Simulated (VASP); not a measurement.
These are PBE GGA, VASP's PBE PAW potentials (set 64) (plane waves; VASP 6.6.1) values and carry that method's errors.

Input for VASP

### POSCAR
```
Ge(111) with 1 NH2 and H
8.145870
  1.0000000000   0.0000000000   0.0000000000
 -0.5000000000   0.8660253601   0.0000000000
  0.0000000000   0.0000000000   3.6494563503
Ge H N
32 9 1
Cart
 -0.0000068792   0.0000138825   1.1157137855
  0.0000191670   0.2886953127   1.2147696800
 -0.0000563324   0.2886362512   1.5217142487
  0.2499867777   0.1443484948   1.6251876510
  0.2500208650   0.1442613332   1.9312905507
  0.9997796751   0.0003651179   2.0339602149
  0.9987103946   0.0005349764   2.3399209464
  0.0001561443   0.2887367212   2.4402583147
  0.7499978362   0.4329998555   1.1157072825
 -0.2500044230   0.7216816761   1.2147638478
 -0.2499907479   0.7217085423   1.5217812052
 -0.0000214824   0.5773257368   1.6251803221
 -0.0000059160   0.5774520110   1.9313415113
 -0.2498227759   0.4327735885   2.0339492264
  0.7498704919   0.4317538109   2.3402391363
 -0.2517121926   0.7208531971   2.4402187790
  0.5000109306   0.0000189039   1.1157144664
  0.4999674457   0.2887020502   1.2147777285
  0.5000625635   0.2886349847   1.5217128060
  0.7500094423   0.1443454457   1.6251334708
  0.7499936513   0.1442842150   1.9308292893
  0.5001686960   0.0001706016   2.0341121812
  0.5005790941   0.0002921150   2.3409534159
  0.4999214985   0.2886138803   2.4407035159
  0.2500099053   0.4330133994   1.1156707029
  0.2499992703   0.7216578386   1.2147744582
  0.2500020759   0.7217774488   1.5217636003
  0.5000198501   0.5773373986   1.6251936565
  0.5000264663   0.5774365568   1.9315254512
  0.2499399977   0.4329419459   2.0342718015
  0.2502217297   0.4332332666   2.3412421806
  0.2499036863   0.7217118214   2.4408128806
  0.9999962998   0.0000003583   0.9225310690
 -0.2500012951   0.4330157522   0.9225271987
 -0.0000053056   0.8660218731   0.9225274684
  0.2499881491   0.4330159983   0.9225061574
 -0.3356367246   0.7939781454   2.7256038705
 -0.2560498887   0.6095070629   2.7256984220
 -0.0000409754   0.2886444830   2.6334774097
  0.2500784627   0.7216556659   2.6334218806
  0.5000192109   0.2887700319   2.6334497165
 -0.2480373395   0.7224479846   2.6743831170
```

### INCAR
```
SYSTEM = Ge(111) with 1 NH2 and H
PREC = Normal
ENCUT = 450
EDIFF = 1E-6
NELM = 100
ALGO = Normal
LREAL = Auto
LASPH = .TRUE.
ISMEAR = 0
SIGMA = 0.05
GGA = PE
LMAXMIX = 4
LWAVE = .FALSE.
LCHARG = .FALSE.
NELMIN = 4
LDIPOL = .TRUE.
IDIPOL = 3
DIPOL = 0.5 0.5 0.5
SYMPREC = 1E-4
LVHAR = .TRUE.
LORBIT = 11
```

KPOINTS:
```
Automatic mesh
0
gamma
 4 4 1
```

POTCAR, in this order: Ge H N (PBE.64 set). Program: vasp_std. Read from the step before: WAVECAR.

Output

OUTCAR:
```
 ion  position               nearest neighbor table
   1  0.000  0.000  0.306-  33 1.57   2 2.49  10 2.49  26 2.49
   2  0.167  0.333  0.333-  25 2.49   9 2.49   1 2.49   3 2.50
   3  0.167  0.333  0.417-  20 2.50  12 2.50   4 2.50   2 2.50
   4  0.333  0.167  0.445-   5 2.49  11 2.50   3 2.50  19 2.50
   5  0.333  0.167  0.529-   4 2.49   6 2.50  22 2.50  30 2.50
   6  1.000  0.000  0.557-   7 2.49  21 2.49   5 2.50  29 2.50
   7  0.999  0.001  0.641-  32 2.49   8 2.49  16 2.49   6 2.49
   8  0.167  0.333  0.669-  39 1.57  15 2.49   7 2.49  31 2.49
   9  1.000  0.500  0.306-  34 1.57   2 2.49  10 2.49  18 2.49
  10  0.167  0.833  0.333-   9 2.49   1 2.49  17 2.49  11 2.50
  11  0.167  0.833  0.417-   4 2.50  12 2.50  28 2.50  10 2.50
  12  0.333  0.667  0.445-  13 2.49  11 2.50   3 2.50  27 2.50
  13  0.333  0.667  0.529-  12 2.49  14 2.50  22 2.50  30 2.50
  14  0.000  0.500  0.557-  15 2.50  21 2.50  13 2.50  29 2.50
  15  0.999  0.499  0.641-  24 2.48   8 2.49  16 2.49  14 2.50
  16  0.164  0.832  0.669-  42 1.91  15 2.49   7 2.49  23 2.51
  17  0.500  0.000  0.306-  35 1.57  18 2.49  26 2.49  10 2.49
  18  0.667  0.333  0.333-  25 2.49  17 2.49   9 2.49  19 2.50
  19  0.667  0.333  0.417-  20 2.50  28 2.50   4 2.50  18 2.50
  20  0.833  0.167  0.445-  21 2.49  27 2.50   3 2.50  19 2.50
  21  0.833  0.167  0.529-  20 2.49   6 2.49  22 2.50  14 2.50
  22  0.500  0.000  0.557-  21 2.50   5 2.50  13 2.50  23 2.50
  23  0.501  0.000  0.641-  32 2.48  24 2.49  22 2.50  16 2.51
  24  0.667  0.333  0.669-  41 1.57  15 2.48  23 2.49  31 2.49
  25  0.500  0.500  0.306-  36 1.57  18 2.49  26 2.49   2 2.49
  26  0.667  0.833  0.333-  25 2.49  17 2.49   1 2.49  27 2.50
  27  0.667  0.833  0.417-  20 2.50  28 2.50  12 2.50  26 2.50
  28  0.833  0.667  0.445-  29 2.50  11 2.50  19 2.50  27 2.50
  29  0.833  0.667  0.529-  28 2.50  30 2.50   6 2.50  14 2.50
  30  0.500  0.500  0.557-   5 2.50  13 2.50  29 2.50  31 2.50
  31  0.500  0.500  0.642-  32 2.49  24 2.49   8 2.49  30 2.50
  32  0.667  0.833  0.669-  40 1.57  23 2.48   7 2.49  31 2.49
  33  1.000  0.000  0.253-   1 1.57
  34  0.000  0.500  0.253-   9 1.57
  35  0.500  1.000  0.253-  17 1.57
  36  0.500  0.500  0.253-  25 1.57
  37  0.123  0.917  0.747-  42 1.01
  38  0.096  0.704  0.747-  42 1.01
  39  0.167  0.333  0.722-   8 1.57
  40  0.667  0.833  0.722-  32 1.57
  41  0.667  0.333  0.722-  24 1.57
  42  0.169  0.834  0.733-  37 1.01  38 1.01  16 1.91
  LATTYP: Found a hexagonal cell.
 ALAT       =     8.1458700000
 C/A-ratio  =     3.6494563503
 Subroutine PRICEL returns:
 Original cell was already a primitive cell.
 Subroutine GETGRP returns: Found  1 space group operations
The static configuration has the point symmetry C_1 .
The dynamic configuration has the point symmetry C_1 .
 Subroutine INISYM returns: Found  1 space group operations
 Subroutine IBZKPT returns following result:
 Found     10 irreducible k-points:

 Following reciprocal coordinates:
            Coordinates               Weight
  0.000000  0.000000  0.000000      1.000000
  0.250000  0.000000  0.000000      2.000000
  0.000000  0.250000  0.000000      2.000000
 -0.250000  0.250000  0.000000      2.000000
  0.500000  0.000000  0.000000      1.000000
  0.000000  0.500000  0.000000      1.000000
  0.500000  0.500000  0.000000      1.000000
  0.250000  0.250000  0.000000      2.000000
 -0.250000  0.500000  0.000000      2.000000
  0.500000  0.250000  0.000000      2.000000
   k-points           NKPTS =     10   k-points in BZ     NKDIM =     10   number of bands    NBANDS=     93
   number of dos      NEDOS =    301   number of ions     NIONS =     42
   total plane-waves  NPLWV = 282240
   dimension x,y,z NGX =    42 NGY =   42 NGZ =  160
   dimension x,y,z NGXF=    84 NGYF=   84 NGZF=  320
   ions per type =              32   9   1
   PREC   = normal    normal or accurate (medium, high low for compatibility)
   ISTART =      1    job   : 0-new  1-cont  2-samecut
...
```

File OSZICAR:
```
       N       E                     dE             d eps       ncg     rms          rms(c)
DAV:   1    -0.181031474978E+03   -0.18103E+03   -0.94741E-05  2820   0.282E-02    0.146E-02
DAV:   2    -0.181031466478E+03    0.85002E-05   -0.33709E-05  2769   0.192E-02    0.395E-03
DAV:   3    -0.181031467156E+03   -0.67831E-06   -0.15410E-05  2216   0.881E-03    0.316E-03
DAV:   4    -0.181031466992E+03    0.16383E-06   -0.16817E-06  1608   0.412E-03
   1 F= -.18103147E+03 E0= -.18103146E+03  d E =-.619029E-05
```

**OUTCAR**
```
------------------------ aborting loop because EDIFF is reached ----------------------------------------
  FORCE on cell =-STRESS in cart. coord.  units (eV):
  Direction    XX          YY          ZZ          XY          YZ          ZX
  --------------------------------------------------------------------------------------
  Total        1.1169977      1.4490309     -3.8036134     -0.3095150     -0.0716197      0.0352879
  in kB        1.0475908      1.3589924     -3.5672680     -0.2902826     -0.0671695      0.0330952
  external PRESSURE =      -0.3868950 kB  Pullay stress =       0.0000000 kB
  volume of cell :     1708.33
      direct lattice vectors                 reciprocal lattice vectors
     8.145870000  0.000000000  0.000000000     0.122761596  0.070876444  0.000000000
    -4.072935000  7.054530000  0.000000000     0.000000000  0.141752888  0.000000000
     0.000000000  0.000000000 29.727997000     0.000000000  0.000000000  0.033638324
 POSITION                                       TOTAL-FORCE (eV/Angst)
 -----------------------------------------------------------------------------------
     -0.00006      0.00011      9.08846         0.000775      0.001593      0.045939
      0.00016      2.35167      9.89536         0.001440      0.001587      0.009949
     -0.00046      2.35119     12.39569         0.001284      0.000838     -0.046020
      2.03636      1.17584     13.23857        -0.000932      0.002259     -0.027685
      2.03664      1.17513     15.73204         0.007135      0.006618      0.020546
      8.14408      0.00297     16.56838        -0.001660      0.014428      0.002265
      8.13537      0.00436     19.06069         0.024701     -0.024465      0.064257
      0.00127      2.35201     19.87803        -0.002897     -0.003100     -0.125851
      6.10938      3.52716      9.08841         0.001033      0.000818      0.045668
     -2.03650      5.87873      9.89531         0.001051      0.001249      0.012190
     -2.03639      5.87894     12.39623         0.001130     -0.003619     -0.056410
     -0.00017      4.70282     13.23851        -0.000137     -0.001034     -0.025673
     -0.00005      4.70385     15.73246         0.008680     -0.001759      0.020370
     -2.03502      3.52532     16.56829         0.010902     -0.002327      0.007915
      6.10835      3.51701     19.06328        -0.012361      0.035532      0.069928
     -2.05041      5.87198     19.87770        -0.030028     -0.003902      0.147813
      4.07302      0.00015      9.08847         0.001079      0.001472      0.045911
      4.07267      2.35173      9.89542         0.000546      0.001716      0.010019
      4.07344      2.35118     12.39567         0.001618      0.000641     -0.042425
      6.10948      1.17582     13.23813         0.001009      0.007080     -0.042100
      6.10935      1.17532     15.72828        -0.007276      0.001489      0.013157
      4.07431      0.00139     16.56961         0.006271      0.008054      0.051408
      4.07765      0.00238     19.06910        -0.092290     -0.053354      0.083413
      4.07230      2.35101     19.88165         0.005663     -0.028352     -0.114350
      2.03655      3.52727      9.08811         0.000556      0.001378      0.044036
      2.03646      5.87853      9.89539         0.001096      0.001334      0.011713
      2.03648      5.87951     12.39609         0.001380     -0.005915     -0.048885
      4.07310      4.70292     13.23862         0.002762      0.001453     -0.018558
      4.07315      4.70372     15.73396        -0.005147     -0.013414      0.008312
      2.03598      3.52669     16.57091        -0.001924     -0.002001      0.059552
      2.03827      3.52906     19.07145         0.009981      0.009626      0.029844
      2.03568      5.87897     19.88254        -0.018390      0.021674     -0.113278
      8.14584      0.00000      7.51482         0.000527      0.001035      0.055113
     -2.03648      3.52729      7.51479         0.000706      0.000990      0.054893
     -0.00004      7.05450      7.51479         0.000856      0.001012      0.055188
      2.03637      3.52729      7.51462         0.000544      0.001230      0.052975
     -2.73405      6.46764     22.20241        -0.300943      0.268357      0.079215
     -2.08575      4.96497     22.20319        -0.015544     -0.348727      0.051923
     -0.00033      2.35126     21.45196        -0.003322     -0.003742     -0.046808
      2.03711      5.87851     21.45151         0.009861      0.000880     -0.025802
      4.07309      2.35228     21.45174         0.004594      0.009090     -0.028816
     -2.02048      5.88497     21.78518         0.385673      0.092276     -0.390850
 -----------------------------------------------------------------------------------
    total drift:                               -0.044528     -0.048787      0.464319
  FREE ENERGIE OF THE ION-ELECTRON SYSTEM (eV)
  ---------------------------------------------------
  free  energy   TOTEN  =      -181.0314669925 eV

  energy  without entropy=     -181.0314608022  energy(sigma->0) =     -181.03146390

 total charge

# of ion       s       p       d       tot
------------------------------------------
    1        1.109   1.278   0.067   2.454
    2        1.123   1.228   0.054   2.405
    3        1.130   1.210   0.054   2.393
    4        1.132   1.208   0.054   2.395
    5        1.132   1.210   0.055   2.396
    6        1.130   1.212   0.055   2.397
    7        1.127   1.233   0.053   2.413
    8        1.109   1.278   0.067   2.454
    9        1.109   1.278   0.067   2.454
   10        1.123   1.228   0.054   2.404
   11        1.130   1.210   0.054   2.393
   12        1.132   1.208   0.054   2.394
   13        1.132   1.210   0.055   2.396
   14        1.130   1.211   0.054   2.396
   15        1.126   1.233   0.053   2.412
   16        1.105   1.211   0.104   2.421
   17        1.109   1.278   0.067   2.454
   18        1.123   1.228   0.054   2.405
   19        1.130   1.210   0.054   2.393
   20        1.132   1.210   0.055   2.397
   21        1.132   1.210   0.055   2.397
   22        1.130   1.211   0.054   2.395
   23        1.129   1.223   0.052   2.405
   24        1.109   1.280   0.067   2.456
   25        1.109   1.278   0.067   2.454
   26        1.123   1.228   0.054   2.405
   27        1.130   1.210   0.054   2.393
   28        1.132   1.208   0.054   2.394
   29        1.132   1.209   0.054   2.395
   30        1.130   1.210   0.054   2.394
   31        1.123   1.227   0.054   2.404
   32        1.109   1.281   0.067   2.456
   33        0.526   0.011   0.000   0.537
   34        0.526   0.011   0.000   0.537
   35        0.526   0.011   0.000   0.537
   36        0.526   0.011   0.000   0.537
   37        0.647   0.086   0.000   0.733
   38        0.645   0.085   0.000   0.731
   39        0.528   0.011   0.000   0.538
   40        0.527   0.011   0.000   0.538
   41        0.527   0.011   0.000   0.538
   42        1.232   2.639   0.000   3.871
...
```
(Selected blocks of OUTCAR.)

This is a single-point run with the atoms held fixed: the electronic loop converged, but the geometry is not relaxed at these settings, and a force of 0.56 eV/Å remains on the N atom.  At this cut-off the stress carries a Pulay error, which pulls relaxed volumes low.

The cell is a thin slab with vacuum, built from Ge (diamond).
